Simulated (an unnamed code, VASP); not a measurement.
# BaPb in VASP and in the unnamed code

```xyz
2
Lattice="0.0000 3.6185 3.6185 3.6185 0.0000 3.6185 3.6185 3.6185 0.0000" Properties=species:S:1:pos:R:3 pbc="T T T"
Ba    0.0000    0.0000    0.0000
Pb    3.6185    3.6185    3.6185
```

The cell was built by a generator and needn't be a form met in nature.

Alike in both runs: task relaxation of cell and atoms; functional LDA; k mesh 5 × 5 × 5; occupations fermi-dirac, width 0.05 eV; no spin polarisation.

|  | VASP | unnamed code |
| --- | --- | --- |
| version | VASP 6.6.1 | unnamed code |
| potentials or method | VASP PAW LDA potentials, release 64 (Ba_sv, Pb_d) | unnamed-code PAW |
| plane-wave cutoff (eV) | 600 | 420 |
| valence electrons in the cell | 24 | 24 |

The unnamed code gave:

* gap on the k mesh at the Fermi level, each at its own relaxed structure (eV): none
* relaxed volume (Å³/atom): 42.68
* relaxed cell length with the largest relative difference (Å): 4.942
* energy change over the relaxation (meV/atom): -34

Which values does VASP return?

gap on the k mesh at the Fermi level, each at its own relaxed structure (eV): none; relaxed volume (Å³/atom): 43.02; relaxed cell length with the largest relative difference (Å): 4.955; energy change over the relaxation (meV/atom): -29.

A gap of «none» marks a metal or a gap that the smearing closes.

Caveats: the plane-wave basis is chosen anew once the cell has moved, so the energies of steps on either side of that aren't comparable (unnamed code); the PAW data sets come from PBE, with cores solved anew for the run's functional, which leaves a small shift of forces and pressure (unnamed code). Spin-orbit coupling is left out, which matters for the levels of Ba, Pb.

Cost of the runs:

- unnamed code: 1.5 s of wall time on 2 threads of an AMD EPYC 9R45 (Zen 5), started by `dft run input.yaml --threads 2 --pin off --max-ram 5632MiB --backend cpu --events-out ev --progress --plain --runs-dir out`.

Each run was timed once on a shared host, so it is rough. The unnamed code's time covers its whole relaxation, of 5 steps. The unnamed code was a development build. These times show the scale of the cost.
